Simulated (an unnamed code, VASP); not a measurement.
# Cross-check of P (blue phosphorene 3 layers, AA') between VASP and the unnamed code

One calculation is typed for both programs; each brings its own data sets. How far apart do they land? The cell is taken from a series of runs on this material, whose earlier steps may have relaxed, scaled, displaced or heated it; both programs get it as it stands.

Calculated with the unnamed code; plane waves, with VASP 6.6.1 beside it; PBE with D3(BJ).

### Step 1. The structure

The cell holds 6 atoms: 6 P. Its edges and angles: a = 3.249 Å, b = 3.249 Å, c = 29.560 Å, α = 90.0°, β = 90.0°, γ = 120.0°. Vacuum lies along c.

Coordinates:

```
P
1.0
     3.24887    0.00000    0.00000
    -1.62444    2.81361    0.00000
     0.00000    0.00000   29.56033
P
6
Cartesian
  1.6244 0.9379 9.0000
  0.0000 1.8757 10.2466
  0.0000 1.8757 14.1569
  1.6244 0.9379 15.4034
  1.6244 0.9379 19.3137
  0.0000 1.8757 20.5603
```

### Step 2. VASP: single point, PBE with D3(BJ)

With cell and atoms fixed, the geometry can't cause a difference; cores, projectors, grids and the points listed under the comparison can.

Lines of VASP's logs that name or quote its potential files are left out.

Contents of INCAR:

```
SYSTEM = P
PREC = Accurate
ENCUT = 400
EDIFF = 1E-06
NELM = 120
ISMEAR = -1
SIGMA = 0.02585
LREAL = .FALSE.
ALGO = Normal
GGA = PE
IVDW = 12
NBANDS = 21
LORBIT = 11
LWAVE = .FALSE.
LCHARG = .FALSE.
ISIF = 2
LDIPOL = .TRUE.
IDIPOL = 3
DIPOL = 0.5 0.5 0.5
LVHAR = .TRUE.
LASPH = .TRUE.
GGA_COMPAT = .FALSE.
EFERMI = MIDGAP
NELMDL = -8
KPAR = 2
```

Contents of POSCAR:

```
P
1.0
    3.2488749968      0.0000000000      0.0000000000
   -1.6244374984      2.8136082810      0.0000000000
    0.0000000000      0.0000000000     29.5603328990
P
6
Direct
    0.6666666666      0.3333333332      0.3044620651
    0.3333333332      0.6666666666      0.3466342737
    0.3333333332      0.6666666666      0.4789168238
    0.6666666666      0.3333333332      0.5210831762
    0.6666666666      0.3333333332      0.6533657263
    0.3333333332      0.6666666666      0.6955379349
```

Contents of KPOINTS:

```
Automatic mesh
0
Gamma
18 18 1
0 0 0
```

PAW data sets: P (PBE family, release 64).

Launch:

```
$ mpirun -np 2 vasp_std
```

Numbers of over 12 decimals in the logs are rounded to 6 here.

Log:

```text
[banner, memory and clock lines left out]
running    2 mpi-ranks, on    1 nodes
 distrk:  each k-point on    1 cores,    2 groups
 distr:  one band on    1 cores,    1 groups

 POSCAR found type information on POSCAR P
 POSCAR found :  1 types and       6 ions
 LDA part: xc-table for (Slater+PW92), standard interpolation
 POSCAR, INCAR and KPOINTS ok, starting setup
 FFT: planning ... GRIDC
 FFT: planning ... GRID_SOFT
 FFT: planning ... GRID
 WAVECAR not read
 entering main loop
       N       E                     dE             d eps       ncg     rms          rms(c)
DAV:   1     0.167650396444E+03    0.16765E+03   -0.93878E+03  1554   0.886E+02
DAV:   2    -0.152120254901E+02   -0.18286E+03   -0.17678E+03  2261   0.182E+02
DAV:   3    -0.319374134546E+02   -0.16725E+02   -0.16542E+02  1915   0.617E+01
DAV:   4    -0.324238709663E+02   -0.48646E+00   -0.48494E+00  2385   0.122E+01
DAV:   5    -0.324326430784E+02   -0.87721E-02   -0.87698E-02  2376   0.152E+00
DAV:   6    -0.324328925692E+02   -0.24949E-03   -0.24948E-03  2542   0.234E-01
DAV:   7    -0.324328965455E+02   -0.39763E-05   -0.39762E-05  2355   0.249E-02
DAV:   8    -0.324328966814E+02   -0.13594E-06   -0.13590E-06  2081   0.423E-03    0.123E+01
DAV:   9    -0.322116674236E+02    0.22123E+00   -0.14692E-01  1893   0.184E+00    0.728E+00
DAV:  10    -0.321227470833E+02    0.88920E-01   -0.27763E-01  1963   0.255E+00    0.402E-01
DAV:  11    -0.321244933124E+02   -0.17462E-02   -0.27206E-02  1784   0.882E-01    0.223E-01
DAV:  12    -0.321246503788E+02   -0.15707E-03   -0.98018E-04  2515   0.170E-01    0.159E-01
DAV:  13    -0.321247797453E+02   -0.12937E-03   -0.63045E-04  1833   0.131E-01    0.114E-01
DAV:  14    -0.321248221451E+02   -0.42400E-04   -0.12799E-04  1967   0.653E-02    0.312E-02
DAV:  15    -0.321248351485E+02   -0.13003E-04   -0.61760E-06  2376   0.134E-02    0.116E-02
DAV:  16    -0.321248698996E+02   -0.34751E-04   -0.12311E-05  1821   0.184E-02    0.685E-03
DAV:  17    -0.321249088362E+02   -0.38937E-04   -0.14075E-05  1901   0.192E-02    0.143E-02
DAV:  18    -0.321249170260E+02   -0.81898E-05   -0.18636E-06  1478   0.800E-03    0.897E-03
DAV:  19    -0.321249310744E+02   -0.14048E-04   -0.92001E-07  1296   0.526E-03    0.419E-03
DAV:  20    -0.321249593891E+02   -0.28315E-04   -0.35005E-06  1402   0.739E-03    0.526E-03
DAV:  21    -0.321249628068E+02   -0.34177E-05   -0.39707E-07  1278   0.314E-03    0.103E-03
DAV:  22    -0.321249657445E+02   -0.29376E-05   -0.19975E-07  1137   0.200E-03    0.157E-03
DAV:  23    -0.321249666872E+02   -0.94277E-06   -0.38066E-08   976   0.101E-03
   1 F= -.33689567E+02 E0= -.33689567E+02  d E =-.128490E-11
```

Parts of OUTCAR (step 2):

```text
ion  position               nearest neighbor table
   1  0.667  0.333  0.304-   2 2.25   2 2.25   2 2.25
   2  0.333  0.667  0.347-   1 2.25   1 2.25   1 2.25
   3  0.333  0.667  0.479-   4 2.25   4 2.25   4 2.25
   4  0.667  0.333  0.521-   3 2.25   3 2.25   3 2.25
   5  0.667  0.333  0.653-   6 2.25   6 2.25   6 2.25
   6  0.333  0.667  0.696-   5 2.25   5 2.25   5 2.25

  LATTYP: Found a hexagonal cell.
 ALAT       =     3.2488749968
 C/A-ratio  =     9.0986365829

 Subroutine GETGRP returns: Found 12 space group operations
 (whereof 12 operations were pure point group operations)

The static configuration has the point symmetry D_3d.

 Found     37 irreducible k-points:

   k-points           NKPTS =     37   k-points in BZ     NKDIM =     37   number of bands    NBANDS=     21

   dimension x,y,z NGX =    24 NGY =   24 NGZ =  196
   dimension x,y,z NGXF=    48 NGYF=   48 NGZF=  392

   ENCUT  =  400.0 eV  29.40 Ry    5.42 a.u.   5.30  5.30 48.21*2*pi/ulx,y,z

   NELECT =      30.0000    total number of electrons

 k-points in reciprocal lattice and weights: Automatic mesh
   0.00000000  0.00000000  0.00000000       0.003
   0.05555556  0.00000000  0.00000000       0.019
   0.11111111  0.00000000  0.00000000       0.019
   0.16666667  0.00000000  0.00000000       0.019
   0.22222222  0.00000000  0.00000000       0.019
   0.27777778  0.00000000  0.00000000       0.019
   0.33333333  0.00000000  0.00000000       0.019
   0.38888889  0.00000000  0.00000000       0.019
   0.44444444  0.00000000  0.00000000       0.019
[...]
0.33333333  0.27777778  0.00000000       0.037
   0.33333333  0.33333333  0.00000000       0.006

 dipolmoment           0.000000      0.000000     -0.000000 electrons x Angstroem

 average (electrostatic) potential at core
       1 -89.3951       2 -89.3909       3 -89.3988       4 -89.3988       5 -89.3909
       6 -89.3951

 E-fermi :  -0.2388

 k-point     1 :       0.0000    0.0000    0.0000
  band No.  band energies     occupation
    ...
     11      -1.3442      2.00000
     12      -1.3442      2.00000
     13      -1.3405      2.00000
     14      -1.3405      2.00000
     15      -1.1405      2.00000
     16       2.6520      0.00000
     17       2.6541      0.00000
     18       2.6809      0.00000
     19       2.6908      0.00000
     20       2.6979      0.00000
    ...

 k-point     2 :       0.0556    0.0000    0.0000
  band No.  band energies     occupation
    ...
     11      -1.7631      2.00000
     12      -1.4811      2.00000
     13      -1.4662      2.00000
     14      -1.4623      2.00000
     15      -1.1143      2.00000
     16       2.5099      0.00000
     17       2.5450      0.00000
     18       2.5677      0.00000
     19       2.8050      0.00000
     20       2.8348      0.00000
    ...

 k-point     3 :       0.1111    0.0000    0.0000
  band No.  band energies     occupation
    ...
     11      -1.7883      2.00000
     12      -1.7730      2.00000
     13      -1.7688      2.00000
     14      -1.7255      2.00000
     15      -1.0479      2.00000
     16       2.1243      0.00000
     17       2.1705      0.00000
     18       2.2070      0.00000
     19       3.1817      0.00000
     20       3.2165      0.00000
    ...

 Edisp (eV)   -1.56460

  Total      -0.23238    -0.23238    -0.33842     0.00000     0.00000     0.00000
  in kB      -1.37784    -1.37784    -2.00660     0.00000     0.00000     0.00000
  external pressure =       -1.59 kB  Pullay stress =        0.00 kB

  energy-cutoff  :      400.00
  volume of cell :      270.21
      direct lattice vectors                 reciprocal lattice vectors
     3.248874997  0.000000000  0.000000000     0.307798854  0.177707751  0.000000000
    -1.624437498  2.813608281  0.000000000     0.000000000  0.355415502  0.000000000
     0.000000000  0.000000000 29.560332899     0.000000000  0.000000000  0.033829118

 POSITION                                       TOTAL-FORCE (eV/Angst)
 -----------------------------------------------------------------------------------
      1.62444      0.93787      9.00000         0.000000      0.000000      0.087728
     -0.00000      1.87574     10.24662         0.000000      0.000000     -0.088723
     -0.00000      1.87574     14.15694         0.000000     -0.000000      0.088999
      1.62444      0.93787     15.40339        -0.000000      0.000000     -0.088999
      1.62444      0.93787     19.31371        -0.000000     -0.000000      0.088723
     -0.00000      1.87574     20.56033        -0.000000      0.000000     -0.087728
 -----------------------------------------------------------------------------------
    total drift:                                0.000000      0.000000     -0.000000

  FREE ENERGIE OF THE ION-ELECTRON SYSTEM (eV)
  ---------------------------------------------------
  free  energy   TOTEN  =       -33.6895673760 eV

  energy  without entropy=      -33.6895673760  energy(sigma->0) =      -33.68956738

 vacuum level on the upper side and lower side of the slab         4.811         4.811

 total charge
# of ion       s       p       d       tot
------------------------------------------
    1        1.096   1.361   0.000   2.457
    2        1.097   1.362   0.000   2.459
    3        1.097   1.362   0.000   2.459
    4        1.097   1.362   0.000   2.459
    5        1.097   1.362   0.000   2.459
    6        1.096   1.361   0.000   2.457
--------------------------------------------------
tot          6.579   8.171   0.000  14.751

[... 3 further parts left out ...]
```

### Step 3. The unnamed code: single point, PBE with D3(BJ)

The unnamed code runs on its default PAW (the set named soft_2) files.

The same cell, functional, mesh and smearing now go to the unnamed code, which takes its cutoff from its data sets.

Contents of input.yaml:

```yaml
crystal:
  lattice:
    - [3.2488749968, 0.0, 0.0]
    - [-1.6244374984, 2.813608281, 0.0]
    - [0.0, 0.0, 29.560332899]
  atoms:
    - { symbol: P, position: [0.6666666667, 0.3333333333, 0.3044620651] }
    - { symbol: P, position: [0.3333333333, 0.6666666667, 0.3466342737] }
    - { symbol: P, position: [0.3333333333, 0.6666666667, 0.4789168238] }
    - { symbol: P, position: [0.6666666667, 0.3333333333, 0.5210831762] }
    - { symbol: P, position: [0.6666666667, 0.3333333333, 0.6533657263] }
    - { symbol: P, position: [0.3333333333, 0.6666666667, 0.6955379349] }
kpoints:
  mp_grid: { grid: [18, 18, 1] }
  band_path:
    path: [[0, 0, 0], [0.5, 0, 0], [0.33333333, 0.33333333, 0], [0, 0, 0]]
    npoints: 16
hamiltonian:
  xc: pbe
  dispersion: d3bj
scf:
  occupations: { method: fermi_dirac, width: 0.02585 }
  convergence: { dr2_threshold: 1.0e-10 }
efield:
  axis: 3
  dipole_correction: true
  ramp_position: 0.97
  ramp_width: 0.06
  amplitude: 0
output:
  dos: { projected: true, e_range: [-6, 5] }
  write_potential: true
  write_density: true
  volumetric_format: npy
  elf: true
```

Launch:

```
$ dft run input.yaml --threads 2 --pin off --max-ram 4096MiB --backend cpu --events-out ev --progress --plain --runs-dir out
```

Log:

```text
Engine: dft, x86_64-unknown-linux-gnu
Pseudopotentials: kind: paw
Pseudopotential: P, paw, valence charge 5, recommended cutoff 420 eV (normal), P.paw
Functional definition: PBE
  parameter kappa = 0.804
  parameter beta = 0.066725
  exchange = pbe_x(kappa = kappa, mu = beta*pi^2/3)
  correlation = pbe_c(beta = beta)
Crystal: 6 atoms, lattice volume = 270.213 Å³
Basis set: ecut = 420 eV, 5379 PW (Γ)
Bands: 21, of which v1, the nominal top of the filled ones, is band 15 counted from 1 (14 counted from 0)
Symmetry: 6 space group operations
k-points: 37 of 324 (time reversal used)
Non-local potential: P, projectors of the file, l = 0: 2, l = 1: 2, l = 2: 2
PAW form: soft (Blöchl's): semilocal exchange-correlation on the pseudo side does not see the compensation charge
PAW one-centre angular grid: P, 110 points (default); XC on 64 Gauss nodes
Initial density: superposition of atomic densities (neutral atoms: chi_scale 0, normalization atom), corrected by the library's trained network
Initial wavefunctions: pseudopotential atomic-orbital guess
Functional: x = pbe(κ = 0.804, μ = 0.219515), c = pbe(β = 0.066725)
SCF iter   1: F=—  HF=-4535.462773 eV  |F-HF|=—  |Δ(HF+E_count)|=         —  Δρ=1.76e-3  dr2=1.92e-2  ethr=1.77e-3  p=0.000 e·Å  D=2.31e-14 V/Å  ΔV_dip=-0.00 eV  dr2_dipole=5.43e-9  V_vac-E_F(+/−)=4.91/4.91 eV  ⟨swp⟩=11.4  Hψ=6201  notcnv=0
efield: sawtooth ramp at fractional position 0.9700 (set: `efield.ramp_position`, or a place that a band, a saddle search or an elastic batch's reference lends), width 0.0600; the density the first Hamiltonian is built on has a dipole p = 0.000 e·Å; the dipole correction subtracts the counter field D = 2.31e-14 V/Å, which shifts the + side's vacuum level by -0.00 eV against the − side's; the planar-averaged density in the ramp window peaks in size at 2.8e-6 e/Å³
preconditioner: auto → none  [insulator: Δε(μ)=1.252 eV  Ē_g=8.821 eV  σ=0.026 eV  W_gap=1.00  n_scr=16 (ndim 8)  ℏωp=12.4 eV  f_vac=0.473  D(μ)=0.00/eV (n_scr^D=0)  ε∞_Penn≈3.0]
SCF iter   2: F=—  HF=-4535.470109 eV  |F-HF|=—  |Δ(HF+E_count)|=   7.34e-3  Δρ=1.84e-3  dr2=7.76e-2  ethr=6.39e-5  p=-0.000 e·Å  D=-4.26e-5 V/Å  ΔV_dip=0.00 eV  dr2_dipole=6.41e-8  V_vac-E_F(+/−)=5.26/5.26 eV  ⟨swp⟩=4.7  Hψ=2154  notcnv=0  defer=66
SCF iter   3: F=—  HF=-4535.461650 eV  |F-HF|=—  |Δ(HF+E_count)|=   8.46e-3  Δρ=8.11e-4  dr2=9.92e-3  ethr=6.39e-5  p=0.000 e·Å  D=1.13e-5 V/Å  ΔV_dip=-0.00 eV  dr2_dipole=9.17e-9  V_vac-E_F(+/−)=4.96/4.96 eV  ⟨swp⟩=4.1  Hψ=1797  notcnv=0  defer=56
SCF iter   4: F=—  HF=-4535.460705 eV  |F-HF|=—  |Δ(HF+E_count)|=   9.44e-4  Δρ=2.53e-4  dr2=5.26e-4  ethr=3.31e-5  p=-0.000 e·Å  D=-4.54e-6 V/Å  ΔV_dip=0.00 eV  dr2_dipole=7.43e-10  V_vac-E_F(+/−)=5.03/5.03 eV  ⟨swp⟩=2.9  Hψ=1101  notcnv=0  defer=56
SCF iter   5: F=—  HF=-4535.460749 eV  |F-HF|=—  |Δ(HF+E_count)|=   4.41e-5  Δρ=5.62e-5  dr2=6.49e-6  ethr=1.75e-6  p=0.000 e·Å  D=4.33e-5 V/Å  ΔV_dip=-0.00 eV  dr2_dipole=8.55e-8  V_vac-E_F(+/−)=5.06/5.06 eV  ⟨swp⟩=2.4  Hψ=1208  notcnv=0  defer=55
SCF iter   6: F=—  HF=-4535.460761 eV  |F-HF|=—  |Δ(HF+E_count)|=   1.12e-5  Δρ=1.76e-5  dr2=2.67e-6  ethr=2.16e-8  p=-0.000 e·Å  D=-1.61e-4 V/Å  ΔV_dip=0.00 eV  dr2_dipole=1.17e-6  V_vac-E_F(+/−)=5.06/5.05 eV  ⟨swp⟩=3.0  Hψ=1537  notcnv=0  defer=55
SCF iter   7: F=—  HF=-4535.460687 eV  |F-HF|=—  |Δ(HF+E_count)|=   7.37e-5  Δρ=1.83e-5  dr2=5.86e-6  ethr=8.90e-9  p=0.000 e·Å  D=2.53e-4 V/Å  ΔV_dip=-0.01 eV  dr2_dipole=2.78e-6  V_vac-E_F(+/−)=5.05/5.06 eV  ⟨swp⟩=2.6  Hψ=1222  notcnv=0  defer=55  recentre
SCF iter   8: F=—  HF=-4535.460686 eV  |F-HF|=—  |Δ(HF+E_count)|=   8.48e-7  Δρ=3.87e-6  dr2=3.02e-8  ethr=8.90e-9  p=-0.000 e·Å  D=-4.48e-6 V/Å  ΔV_dip=0.00 eV  dr2_dipole=1.58e-9  V_vac-E_F(+/−)=5.05/5.05 eV  ⟨swp⟩=2.0  Hψ=1028  notcnv=0  defer=55
SCF iter   9: F=—  HF=-4535.460686 eV  |F-HF|=—  |Δ(HF+E_count)|=   3.87e-8  Δρ=1.31e-6  dr2=2.32e-8  ethr=1.01e-10  p=-0.000 e·Å  D=-4.40e-7 V/Å  ΔV_dip=0.00 eV  dr2_dipole=4.91e-11  V_vac-E_F(+/−)=5.06/5.06 eV  ⟨swp⟩=3.1  Hψ=1534  notcnv=0  defer=55
SCF iter  10: F=—  HF=-4535.460686 eV  |F-HF|=—  |Δ(HF+E_count)|=  2.49e-10  Δρ=7.85e-7  dr2=8.26e-9  ethr=7.73e-11  p=0.000 e·Å  D=1.82e-6 V/Å  ΔV_dip=-0.00 eV  dr2_dipole=6.74e-11  V_vac-E_F(+/−)=5.06/5.06 eV  ⟨swp⟩=2.0  Hψ=993  notcnv=0  defer=55
SCF iter  11: F=—  HF=-4535.460686 eV  |F-HF|=—  |Δ(HF+E_count)|=  7.00e-11  Δρ=3.26e-7  dr2=1.02e-9  ethr=2.75e-11  p=0.000 e·Å  D=4.41e-7 V/Å  ΔV_dip=-0.00 eV  dr2_dipole=2.78e-12  V_vac-E_F(+/−)=5.06/5.06 eV  ⟨swp⟩=2.1  Hψ=892  notcnv=0  defer=55
SCF iter  12: F=-4535.460686 eV  HF=-4535.460686 eV  |F-HF|=5.46e-12  |Δ(HF+E_count)|=  1.87e-10  Δρ=8.29e-8  dr2=3.80e-11  ethr=1.00e-12  p=0.000 e·Å  D=1.71e-7 V/Å  ΔV_dip=-0.00 eV  dr2_dipole=6.95e-13  V_vac-E_F(+/−)=5.06/5.06 eV  ⟨swp⟩=8.6  Hψ=3458  notcnv=0
SCF 1 converged in 12 iterations: F = -4535.460686 eV  dr2 = 3.80e-11
  greatest PAW one-centre occupation: 0.819 electrons in one spin orbital (limit 2), on the P atom at site 3 (counted from 0), in its partial waves of l = 0
NSCF: frozen V_eff on 49 k-points
efield: sawtooth ramp at fractional position 0.9700 (kept from the solve that this one continues, or follows in the run), width 0.0600; the density the first Hamiltonian is built on has a dipole p = 0.000 e·Å; the dipole correction subtracts the counter field D = 1.71e-7 V/Å, which shifts the + side's vacuum level by -0.00 eV against the − side's; the planar-averaged density in the ramp window peaks in size at 7.6e-8 e/Å³
WARN: The output density's exchange-correlation potential varies sharply where the density is thin. Do not read a vacuum level from v_tot or v_xc, or from such a field of the output density. On a cell that repeats whose density bears no net charge and no dipole along the vacuum's axis use v_es (v_loc + v_h of the components); under efield.dipole_correction with no amplitude use v_es + v_field, which holds any externa [...]
SCF converged after 12 iterations
Free energy (F): -4535.460686 eV
Harris-Foulkes:  -4535.460686 eV  (|F-HF|=5.46e-12)
Internal energy: -4535.460686 eV  (E = F + TS)
E sigma→0 (E₀):  -4535.460686 eV
Fermi energy:    0.208622 eV
Dipole field:    D = -0.000001 V/Å  (p = -0.000001 e·Å, saw-weighted, corrected)
Work function:   Φ+ = 5.0551 eV   Φ− = 5.0551 eV
Levels:          The Fermi level and band energies are counted from a zero that moves with the ramp; work functions are not
--- Per-component energies (eV) ---
  E_band       = -184.487508
  E_kinetic    = 418.327933
  E_local      = -11559.752088  (includes V_loc(G=0)·N_el)
  E_nonlocal   = 204.210620
  E_hartree    = 5579.608839
  E_xc         = -366.507624
  E_vxc        = -361.215294  (∫ρ·V_xc dr)
  E_paw        = -3416.090515  (= ΣΔE_a)
  E_vpaw       = -45.276363  (= ΣTr[D̂ρ^β])
  E_aug_tail   = 0.000020  (compensation charges beyond the density's cutoff)
  E_efield     = 0.000000  (sawtooth field / dipole correction)
  E_vefield    = 0.000000  (∫n·V_field dr)
  E_ewald      = 4606.306913
  E_disp       = -1.564783  (pairwise vdW)
  E_smearing   = -0.000000  (= −TS)
  E_closure    = -0.000000  (closes the sum)
  Σ components = -4535.460686   (vs F -4535.460686, Δ=0.00e0)
--- Band table (eV; the first three rows and the last of 37) ---
  k-point 0: bands = [... 11 lower, -0.9303, -0.9266, -0.9266, -0.6916, 3.0692, 3.0692, 3.0854, 3.0973, ... 2 higher]
  k-point 1: bands = [... 11 lower, -1.0669, -1.0520, -1.0482, -0.6652, 2.9229, 2.9577, 2.9800, 3.2224, ... 2 higher]
  k-point 2: bands = [... 11 lower, -1.3584, -1.3543, -1.2771, -0.5977, 2.5380, 2.5833, 2.6188, 3.6002, ... 2 higher]
  k-point 36: bands = [... 11 lower, -2.6606, -2.6606, -2.4360, -2.4360, 0.9594, 1.1784, 1.3912, 4.1116, ... 2 higher]
```

Wall time 35 s (2 threads of AMD EPYC (Zen 3), shared host); peak memory 0.59 GiB.

### Step 4. Differences

Known differences besides the potentials themselves: the cutoff is 420 eV in the unnamed code and 400 eV in VASP. Total energies have different zeros and are not compared.

Compared:

```csv
quantity,unnamed code,VASP,difference
gap on the k mesh (eV),1.279,1.320,-0.041
```

A gap on the mesh is an upper bound, since the band edges may lie between its points. Where the cell holds vacuum, a pressure given here is an average over it and none of the material.

### Step 5. Outcome

| Quantity | Value |
| --- | --- |
| difference in gap on the k mesh (single point, PBE with D3(BJ)) | -0.041 eV |

**Reading.** The difference in gap on the k mesh is -0.041 eV (single point, PBE with D3(BJ)), within the 0.08 eV picked in this series as the mark of a large difference. How closely two codes agree says nothing of how well the functional describes the real material.

[Lines on the potential files, build, host, timing and source positions are cut from VASP's logs without a mark.]

[Logs are printed without paths, hosts, clocks, repeated set-up lines and the standing remarks that a program may print on its own settings, such as how far it seeks lower states.]

[Hosts, paths, dates, database ids (printed as entryN), source tags and the programs' standing remarks are cut or masked in the printed files.]

[VASP runs that did not converge can be left out without a line of their own.]
